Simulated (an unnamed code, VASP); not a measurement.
## Mo2N: VASP beside the unnamed code

Aim: how closely do two programs agree when they are given the same cell, functional and k mesh? The cell is taken from a series of runs on this material, whose earlier steps may have relaxed, scaled, displaced or heated it; both programs get it as it stands.

Method: plane waves, with VASP 6.6.1 beside it; PBE, in the unnamed code.

## 1. Set-up

The cell holds 3 atoms: 1 N and 2 Mo. Its edges and angles: a = 2.773 Å, b = 2.794 Å, c = 28.600 Å, α = 90.0°, β = 90.0°, γ = 119.8°. Vacuum lies along c.

Coordinates:

```xyz
3
Lattice="2.7731 0.0000 0.0000 -1.3866 2.4259 0.0000 0.0000 0.0000 28.6000" Properties=species:S:1:pos:R:3
N     0.0000    0.0000   10.0000
Mo    0.0000    1.6104   11.4047
Mo    1.3866    0.8155    8.5953
```

## 2. VASP: zone-centre phonons, PBE

Second derivatives magnify differences that forces hide, and they need a tight electronic threshold.

Lines of VASP's logs that name or quote its potential files are left out.

Contents of INCAR:

```
SYSTEM = Mo2N
PREC = Accurate
ENCUT = 600
EDIFF = 1E-08
NELM = 120
ISMEAR = 1
SIGMA = 0.2
LREAL = .FALSE.
ALGO = Normal
GGA = PE
NBANDS = 22
LASPH = .TRUE.
LORBIT = 11
LWAVE = .FALSE.
LCHARG = .FALSE.
ISIF = 2
IBRION = 8
GGA_COMPAT = .FALSE.
NELMDL = -8
KPAR = 2
```

Contents of POSCAR:

```
Mo2N
1.0
    2.7731339878      0.0000000000      0.0000000000
   -1.3865669939      2.4258631126      0.0000000000
    0.0000000000      0.0000000000     28.6000000000
N Mo
1 2
Direct
    0.0000000000      0.0000000000      0.3496503497
    0.3319237172      0.6638474344      0.3987641260
    0.6680762828      0.3361525656      0.3005365734
```

Contents of KPOINTS:

```
Automatic mesh
0
Gamma
18 18 1
0 0 0
```

The projector-augmented-wave data sets are N and Mo_sv (PBE family, release 64).

On the command line:

```sh
> mpirun -np 2 vasp_std
```

Numbers of over 12 decimals in the logs are rounded to 6 here.

The log of the run:

```text
[banner, memory and clock lines left out]
running    2 mpi-ranks, on    1 nodes
 distrk:  each k-point on    1 cores,    2 groups
 distr:  one band on    1 cores,    1 groups

 POSCAR found type information on POSCAR N Mo
 POSCAR found :  2 types and       3 ions
 LDA part: xc-table for (Slater+PW92), standard interpolation
 POSCAR, INCAR and KPOINTS ok, starting setup
 FFT: planning ... GRIDC
 FFT: planning ... GRID_SOFT
 FFT: planning ... GRID
 WAVECAR not read
 entering main loop
       N       E                     dE             d eps       ncg     rms          rms(c)
DAV:   1     0.319842617164E+03    0.31984E+03   -0.19791E+04  5276   0.135E+03
DAV:   2    -0.114359118326E+02   -0.33128E+03   -0.31973E+03  5052   0.361E+02
DAV:   3    -0.310630181981E+02   -0.19627E+02   -0.18648E+02  5150   0.784E+01
DAV:   4    -0.317613816448E+02   -0.69836E+00   -0.68052E+00  5036   0.132E+01
DAV:   5    -0.317824284194E+02   -0.21047E-01   -0.21004E-01  5072   0.190E+00
DAV:   6    -0.317831497916E+02   -0.72137E-03   -0.72099E-03  5310   0.285E-01
DAV:   7    -0.317831605504E+02   -0.10759E-04   -0.10758E-04  5106   0.327E-02
DAV:   8    -0.317831607789E+02   -0.22846E-06   -0.22859E-06  5228   0.462E-03    0.291E+01
DAV:   9    -0.285555552204E+02    0.32276E+01   -0.21907E+01  4670   0.319E+01    0.830E+00
DAV:  10    -0.282009545615E+02    0.35460E+00   -0.39075E+00  4624   0.124E+01    0.664E+00
DAV:  11    -0.280380456115E+02    0.16291E+00   -0.84152E-01  4718   0.674E+00    0.539E-01
DAV:  12    -0.280357305753E+02    0.23150E-02   -0.36613E-02  4508   0.159E+00    0.243E-01
DAV:  13    -0.280349502062E+02    0.78037E-03   -0.26647E-03  5248   0.395E-01    0.808E-02
DAV:  14    -0.280347179519E+02    0.23225E-03   -0.48049E-04  4940   0.153E-01    0.457E-02
[...]
DAV:  22    -0.280348823123E+02   -0.13959E-04   -0.85174E-07  3564   0.250E-03    0.374E-04
DAV:  23    -0.280348873870E+02   -0.50748E-05   -0.16268E-07  3532   0.115E-03    0.217E-04
DAV:  24    -0.280348905410E+02   -0.31539E-05   -0.10762E-07  3440   0.591E-04    0.106E-04
DAV:  25    -0.280348915687E+02   -0.10277E-05   -0.37509E-08  3196   0.356E-04    0.645E-05
DAV:  26    -0.280348917352E+02   -0.16648E-06   -0.31890E-09  2840   0.154E-04    0.191E-05
DAV:  27    -0.280348917794E+02   -0.44255E-07   -0.47527E-10  2632   0.765E-05    0.539E-06
DAV:  28    -0.280348917913E+02   -0.11837E-07   -0.28941E-11  2560   0.437E-05    0.487E-06
DAV:  29    -0.280348917954E+02   -0.41928E-08    0.18489E-10  2302   0.270E-05
   1 F= -.28034892E+02 E0= -.28034591E+02  d E =-.901843E-03
 Linear response reoptimize wavefunctions to high precision
DAV:   1    -0.280348917962E+02   -0.72578E-09    0.24301E-10  2452   0.151E-05
DAV:   2    -0.280348917962E+02   -0.29104E-10    0.26473E-10  2158   0.566E-06
 Linear response DOF=           6
 Linear response progress:
  Degree of freedom:   1/  6
       N       E                     dE             d eps       ncg     rms          rms(c)
RMM:   1    -0.237906030597E+00   -0.23791E+00    0.35099E-02  8452   0.230E+00
RMM:   2    -0.224273041850E+00    0.13633E-01   -0.19526E-02  6346   0.585E-01    0.254E-01
RMM:   3    -0.225476340874E+00   -0.12033E-02   -0.30709E-03  6890   0.200E-01    0.135E-01
RMM:   4    -0.227041914881E+00   -0.15656E-02   -0.67285E-04  6619   0.126E-01    0.265E-02
RMM:   5    -0.227096520223E+00   -0.54605E-04   -0.58877E-05  7561   0.329E-02    0.637E-03
RMM:   6    -0.227052283564E+00    0.44237E-04   -0.49591E-06  7246   0.815E-03    0.196E-03
RMM:   7    -0.227048891637E+00    0.33919E-05   -0.31338E-07  7160   0.270E-03    0.464E-04
RMM:   8    -0.227055791788E+00   -0.69002E-05   -0.83149E-08  7710   0.968E-04    0.162E-04
RMM:   9    -0.227055418393E+00    0.37339E-06    0.10256E-07  7581   0.243E-04    0.375E-05
RMM:  10    -0.227055234042E+00    0.18435E-06   -0.14829E-08  7832   0.749E-05    0.131E-05
RMM:  11    -0.227055197915E+00    0.36127E-07    0.18120E-08  7337   0.277E-05    0.437E-06
RMM:  12    -0.227055187916E+00    0.99985E-08    0.10621E-08  7232   0.996E-06    0.163E-06
 first order change of Fermi-energy  -0.19402E-02
 force on displaced ion       1 direction 1 :  -3.626   0.000   0.000
 Linear response progress:
  Degree of freedom:   2/  6
       N       E                     dE             d eps       ncg     rms          rms(c)
RMM:   1    -0.238271910726E+00   -0.23827E+00    0.35731E-02  8478   0.231E+00
RMM:   2    -0.224453624607E+00    0.13818E-01   -0.19570E-02  6308   0.586E-01    0.256E-01
RMM:   3    -0.225656279215E+00   -0.12027E-02   -0.32151E-03  6872   0.203E-01    0.136E-01
RMM:   4    -0.227230520880E+00   -0.15742E-02   -0.70027E-04  6596   0.130E-01    0.340E-02
RMM:   5    -0.227358645915E+00   -0.12813E-03   -0.14812E-04  6488   0.535E-02    0.597E-02
RMM:   6    -0.227253510977E+00    0.10513E-03   -0.46468E-05  6235   0.357E-02    0.508E-03
RMM:   7    -0.227216002127E+00    0.37509E-04   -0.59774E-06  7349   0.114E-02    0.172E-03
RMM:   8    -0.227221885146E+00   -0.58830E-05   -0.81242E-07  6880   0.295E-03    0.605E-04
RMM:   9    -0.227221557371E+00    0.32777E-06   -0.20300E-07  7781   0.938E-04    0.200E-04
RMM:  10    -0.227223270623E+00   -0.17133E-05   -0.32111E-08  7390   0.315E-04    0.580E-05
RMM:  11    -0.227223263310E+00    0.73131E-08    0.29165E-08  7404   0.954E-05    0.148E-05
[...]
RMM:  14    -0.274898120762E+00    0.12651E-06   -0.61828E-08  7249   0.845E-05    0.182E-05
RMM:  15    -0.274898181238E+00   -0.60476E-07    0.15248E-08  7430   0.143E-04    0.841E-06
RMM:  16    -0.274898178353E+00    0.28848E-08   -0.21808E-08  7159   0.484E-05    0.450E-06
 first order change of Fermi-energy   0.60363E-03
 force on displaced ion       1 direction 3 :   0.000   0.030 -16.503
 Linear response progress:
  Degree of freedom:   4/  6
       N       E                     dE             d eps       ncg     rms          rms(c)
RMM:   1    -0.729579584040E+00   -0.72958E+00    0.37333E+00  7594   0.206E+01
RMM:   2    -0.530657947308E+00    0.19892E+00   -0.29874E-01 10465   0.378E+00    0.200E-01
RMM:   3    -0.528651726764E+00    0.20062E-02   -0.10615E-02 14201   0.612E-01    0.110E-01
RMM:   4    -0.526954004515E+00    0.16977E-02   -0.17714E-03 15389   0.232E-01    0.433E-02
RMM:   5    -0.526896704627E+00    0.57300E-04   -0.46414E-04 15384   0.932E-02    0.718E-02
RMM:   6    -0.526711406655E+00    0.18530E-03   -0.17799E-04 13901   0.573E-02    0.683E-03
RMM:   7    -0.526834363743E+00   -0.12296E-03   -0.57797E-05 14876   0.243E-02    0.315E-03
RMM:   8    -0.526891530033E+00   -0.57166E-04   -0.72588E-05 15307   0.103E-02    0.152E-03
RMM:   9    -0.526931811120E+00   -0.40281E-04   -0.96459E-05 15076   0.580E-03    0.259E-04
RMM:  10    -0.526930117593E+00    0.16935E-05   -0.78494E-05 16301   0.304E-03    0.166E-04
RMM:  11    -0.526930981162E+00   -0.86357E-06   -0.55208E-05 15706   0.185E-03    0.946E-05
RMM:  12    -0.526931678353E+00   -0.69719E-06   -0.35640E-05 15672   0.122E-03    0.349E-05
RMM:  13    -0.526931711564E+00   -0.33210E-07   -0.23364E-05 16443   0.756E-04    0.404E-05
RMM:  14    -0.526932310613E+00   -0.59905E-06   -0.15619E-05 15234   0.513E-04    0.337E-05
RMM:  15    -0.526932462261E+00   -0.15165E-06   -0.96456E-06 16765   0.331E-04    0.396E-05
 first order change of Fermi-energy   0.35593E-03
 force on displaced ion       2 direction 1 :  -3.735   0.026  -0.007
 Linear response progress:
  Degree of freedom:   5/  6
       N       E                     dE             d eps       ncg     rms          rms(c)
RMM:   1    -0.732859792791E+00   -0.73286E+00    0.37054E+00  4194   0.206E+01
RMM:   2    -0.532807088580E+00    0.20005E+00   -0.30058E-01  5836   0.380E+00    0.201E-01
RMM:   3    -0.530845863474E+00    0.19612E-02   -0.12102E-02  7824   0.628E-01    0.110E-01
RMM:   4    -0.529249181975E+00    0.15967E-02   -0.20832E-03  8511   0.233E-01    0.447E-02
RMM:   5    -0.529251790234E+00   -0.26083E-05   -0.45315E-04  8318   0.928E-02    0.785E-02
RMM:   6    -0.529031846671E+00    0.21994E-03   -0.17807E-04  7449   0.579E-02    0.637E-03
RMM:   7    -0.529149743469E+00   -0.11790E-03   -0.38536E-05  8174   0.225E-02    0.311E-03
RMM:   8    -0.529201754405E+00   -0.52011E-04   -0.18920E-05  8430   0.879E-03    0.154E-03
RMM:   9    -0.529236175572E+00   -0.34421E-04   -0.13070E-05  8195   0.459E-03    0.348E-04
RMM:  10    -0.529233654585E+00    0.25210E-05   -0.80245E-06  8316   0.235E-03    0.198E-04
RMM:  11    -0.529235292648E+00   -0.16381E-05   -0.57721E-06  8801   0.142E-03    0.973E-05
RMM:  12    -0.529234841194E+00    0.45145E-06   -0.34536E-06  8858   0.851E-04    0.357E-05
RMM:  13    -0.529235045131E+00   -0.20394E-06   -0.22855E-06  8586   0.535E-04    0.372E-05
RMM:  14    -0.529235377642E+00   -0.33251E-06   -0.14052E-06  8504   0.358E-04    0.345E-05
RMM:  15    -0.529235656173E+00   -0.27853E-06   -0.82322E-07  8460   0.241E-04    0.304E-05
RMM:  16    -0.529236136708E+00   -0.48054E-06   -0.55143E-07  7732   0.183E-04    0.118E-05
RMM:  17    -0.529236480502E+00   -0.34379E-06   -0.32458E-07  8428   0.130E-04    0.905E-06
RMM:  18    -0.529236205874E+00    0.27463E-06   -0.21243E-07  7116   0.901E-05    0.110E-05
RMM:  19    -0.529236370685E+00   -0.16481E-06   -0.12083E-07  7368   0.596E-05    0.341E-06
RMM:  20    -0.529236367696E+00    0.29894E-08   -0.84915E-08  9128   0.368E-05    0.412E-06
 first order change of Fermi-energy   0.27749E-01
 force on displaced ion       2 direction 2 :   0.000  -3.507   0.106
 Linear response progress:
  Degree of freedom:   6/  6
       N       E                     dE             d eps       ncg     rms          rms(c)
RMM:   1    -0.103468037324E+01   -0.10347E+01    0.35562E+00  4281   0.205E+01
RMM:   2    -0.829015265969E+00    0.20567E+00   -0.32650E-01  5940   0.373E+00    0.556E-01
RMM:   3    -0.830177427930E+00   -0.11622E-02   -0.86667E-03  7522   0.528E-01    0.357E-01
RMM:   4    -0.841963143690E+00   -0.11786E-01   -0.12111E-02  7477   0.468E-01    0.644E-01
RMM:   5    -0.829271304038E+00    0.12692E-01   -0.44349E-03  6521   0.325E-01    0.266E-02
RMM:   6    -0.829262031532E+00    0.92725E-05   -0.41491E-04  7900   0.807E-02    0.960E-03
RMM:   7    -0.829277397938E+00   -0.15366E-04   -0.64390E-05  7983   0.266E-02    0.593E-03
RMM:   8    -0.829292394802E+00   -0.14997E-04   -0.13184E-05  8235   0.116E-02    0.269E-03
RMM:   9    -0.829297119150E+00   -0.47243E-05    0.28428E-06  8681   0.590E-03    0.102E-03
RMM:  10    -0.829294751497E+00    0.23677E-05    0.52244E-07  7985   0.283E-03    0.250E-04
RMM:  11    -0.829293210864E+00    0.15406E-05    0.22348E-07  8162   0.155E-03    0.131E-04
RMM:  12    -0.829293760125E+00   -0.54926E-06    0.26931E-07  7799   0.101E-03    0.886E-05
RMM:  13    -0.829294143082E+00   -0.38296E-06    0.12118E-07  8342   0.669E-04    0.467E-05
RMM:  14    -0.829294345747E+00   -0.20267E-06    0.31647E-08  7562   0.433E-04    0.264E-05
RMM:  15    -0.829294739801E+00   -0.39405E-06    0.37638E-09  8317   0.313E-04    0.124E-05
RMM:  16    -0.829294801296E+00   -0.61495E-07    0.42378E-08  8326   0.189E-04    0.997E-06
RMM:  17    -0.829294937709E+00   -0.13641E-06    0.44116E-08  8222   0.145E-04    0.693E-06
RMM:  18    -0.829295023682E+00   -0.85973E-07    0.13319E-08  7886   0.107E-04    0.525E-06
RMM:  19    -0.829295076010E+00   -0.52328E-07    0.15408E-08  7816   0.813E-05    0.293E-06
RMM:  20    -0.829295129965E+00   -0.53955E-07    0.24907E-08  8213   0.517E-05    0.175E-06
RMM:  21    -0.829295142609E+00   -0.12643E-07    0.17042E-08  7908   0.299E-05    0.174E-06
RMM:  22    -0.829295157507E+00   -0.14899E-07    0.87961E-09  7797   0.213E-05    0.169E-06
RMM:  23    -0.829295165239E+00   -0.77321E-08    0.82548E-09  7872   0.146E-05    0.172E-06
 first order change of Fermi-energy  -0.34848E+00
 force on displaced ion       2 direction 3 :   0.000   0.104 -10.343
 Linear response finished
```

OUTCAR, selected parts (step 2):

```text
ion  position               nearest neighbor table
   1  0.000  0.000  0.350-   3 2.14   3 2.14   2 2.14   2 2.14   3 2.14   2 2.14
   2  0.332  0.664  0.399-   1 2.14   1 2.14   1 2.14   3 3.23   3 3.23   3 3.25
   3  0.668  0.336  0.301-   1 2.14   1 2.14   1 2.14   2 3.23   2 3.23   2 3.25

  LATTYP: Found a base centered orthorhombic cell.
 ALAT       =     2.7731339878
 B/A-ratio  =     1.7495462702
 C/A-ratio  =    10.3132413096

 Subroutine GETGRP returns: Found  4 space group operations
 (whereof  2 operations were pure point group operations)

The static configuration has the point symmetry C_1h.
 The point group associated with its full space group is C_2h.

 Found     91 irreducible k-points:

   k-points           NKPTS =     91   k-points in BZ     NKDIM =     91   number of bands    NBANDS=     22

   dimension x,y,z NGX =    24 NGY =   24 NGZ =  240
   dimension x,y,z NGXF=    48 NGYF=   48 NGZF=  480

   ENCUT  =  600.0 eV  44.10 Ry    6.64 a.u.   5.54  5.58 57.12*2*pi/ulx,y,z

   NELECT =      33.0000    total number of electrons

 k-points in reciprocal lattice and weights: Automatic mesh
   0.00000000  0.00000000  0.00000000       0.003
   0.05555556 -0.00000000  0.00000000       0.012
   0.11111111 -0.00000000  0.00000000       0.012
   0.16666667 -0.00000000  0.00000000       0.012
   0.22222222 -0.00000000  0.00000000       0.012
   0.27777778  0.00000000  0.00000000       0.012
   0.33333333 -0.00000000  0.00000000       0.012
   0.38888889  0.00000000  0.00000000       0.012
   0.44444444 -0.00000000  0.00000000       0.012
[...]
0.11111111  0.44444444  0.00000000       0.006
   0.00000000  0.50000000  0.00000000       0.003

 average (electrostatic) potential at core
       1 -72.1769       2 -83.8401       3 -83.8401

  Total        0.6715158      0.2254647      0.0593165      0.0000000     -0.0004943      0.0000000
  in kB        5.5919546      1.8775258      0.4939499      0.0000000     -0.0041162      0.0000000
  external PRESSURE =       2.6544768 kB  Pullay stress =       0.0000000 kB

  energy-cutoff  :      600.00
  volume of cell :      192.40
      direct lattice vectors                 reciprocal lattice vectors
     2.773133988  0.000000000  0.000000000     0.360602843  0.206112207  0.000000000
    -1.386566994  2.425863113  0.000000000     0.000000000  0.412224414  0.000000000
     0.000000000  0.000000000 28.600000000     0.000000000  0.000000000  0.034965035

 POSITION                                       TOTAL-FORCE (eV/Angst)
 -----------------------------------------------------------------------------------
      0.00000      0.00000     10.00000         0.000000      0.000000      0.000000
      0.00000      1.61040     11.40465        -0.000000     -0.000143      0.043452
      1.38657      0.81546      8.59535         0.000000      0.000143     -0.043452
 -----------------------------------------------------------------------------------
    total drift:                               -0.000000      0.000001      0.000016

 Eigenvectors and eigenvalues of the dynamical matrix
 ----------------------------------------------------

   1 f  =   17.579870 THz   110.457579 2PiTHz  586.401334 cm-1    72.704467 meV
             X         Y         Z           dx          dy          dz
      0.000000  0.000000 10.000000     0.000000   -0.002243    0.965475
      0.000000  1.610403 11.404654     0.000000    0.000348   -0.184191
      1.386567  0.815460  8.595346    -0.000000    0.000348   -0.184191

   2 f  =    8.274413 THz    51.989670 2PiTHz  276.004706 cm-1    34.220207 meV
             X         Y         Z           dx          dy          dz
      0.000000  0.000000 10.000000     0.000000   -0.965672   -0.002072
      0.000000  1.610403 11.404654    -0.000000    0.183675    0.000795
      1.386567  0.815460  8.595346    -0.000000    0.183675    0.000795

   3 f  =    8.242410 THz    51.788588 2PiTHz  274.937196 cm-1    34.087852 meV
             X         Y         Z           dx          dy          dz
      0.000000  0.000000 10.000000    -0.965272   -0.000000   -0.000000
      0.000000  1.610403 11.404654     0.184729    0.000000    0.000000
      1.386567  0.815460  8.595346     0.184729    0.000000   -0.000000

   4 f  =    5.633830 THz    35.398400 2PiTHz  187.924352 cm-1    23.299640 meV
             X         Y         Z           dx          dy          dz
      0.000000  0.000000 10.000000    -0.000000    0.000000   -0.000000
      0.000000  1.610403 11.404654     0.000000    0.019641   -0.706834
      1.386567  0.815460  8.595346    -0.000000   -0.019641    0.706834

   5 f  =    3.793804 THz    23.837174 2PiTHz  126.547683 cm-1    15.689906 meV
             X         Y         Z           dx          dy          dz
      0.000000  0.000000 10.000000     0.000000    0.000000    0.000000
      0.000000  1.610403 11.404654    -0.707107   -0.000000    0.000000
      1.386567  0.815460  8.595346     0.707107    0.000000    0.000000

   6 f  =    3.637688 THz    22.856266 2PiTHz  121.340202 cm-1    15.044261 meV
             X         Y         Z           dx          dy          dz
      0.000000  0.000000 10.000000    -0.000000    0.000000    0.000000
      0.000000  1.610403 11.404654    -0.000000    0.706834    0.019641
      1.386567  0.815460  8.595346     0.000000   -0.706834   -0.019641

   7 f/i=    0.003511 THz     0.022057 2PiTHz    0.117099 cm-1     0.014518 meV
             X         Y         Z           dx          dy          dz
      0.000000  0.000000 10.000000    -0.000000    0.153773    0.210312
      0.000000  1.610403 11.404654    -0.000000    0.403031    0.551024
      1.386567  0.815460  8.595346    -0.000000    0.403031    0.551024

   8 f/i=    0.004002 THz     0.025143 2PiTHz    0.133479 cm-1     0.016549 meV
             X         Y         Z           dx          dy          dz
      0.000000  0.000000 10.000000     0.261247    0.000000    0.000000
      0.000000  1.610403 11.404654     0.682550    0.000000    0.000000
      1.386567  0.815460  8.595346     0.682550    0.000000    0.000000

   9 f/i=    0.010813 THz     0.067942 2PiTHz    0.360693 cm-1     0.044720 meV
             X         Y         Z           dx          dy          dz
      0.000000  0.000000 10.000000    -0.000000   -0.209350    0.153695
      0.000000  1.610403 11.404654    -0.000000   -0.551208    0.403045
      1.386567  0.815460  8.595346    -0.000000   -0.551208    0.403045

 ELASTIC MODULI CONTR FROM IONIC RELAXATION (kBar)
 Direction    XX          YY          ZZ          XY          YZ          ZX
 --------------------------------------------------------------------------------
 XX        -350.2672   -335.7265   -361.2984      0.0000     51.1912     -0.0000
 YY        -335.7265   -471.6498   -419.5235      0.0000    -46.5727     -0.0000
 ZZ        -361.2984   -419.5235   -408.4551      0.0000      6.0730     -0.0000
 XY           0.0000      0.0000      0.0000    -19.5271     -0.0000     51.2117
 YZ          51.1912    -46.5727      6.0730     -0.0000    -68.5169      0.0000
 ZX          -0.0000     -0.0000     -0.0000     51.2117      0.0000   -134.3075
 --------------------------------------------------------------------------------
```

This run has no spin polarisation, so a moment on Mo, if there is one, isn't seen. Its electron count is odd, so without a moment it is a metal by construction.

(Part 1 of 2 ends here.)

[Lines on the potential files, build, host, timing and source positions are cut from VASP's logs without a mark.]

[Logs are printed without paths, hosts, clocks, repeated set-up lines and the standing remarks that a program may print on its own settings, such as how far it seeks lower states.]

[Hosts, paths, dates, database ids (printed as entryN), source tags and the programs' standing remarks are cut or masked in the printed files.]

[VASP runs that did not converge can be left out without a line of their own.]
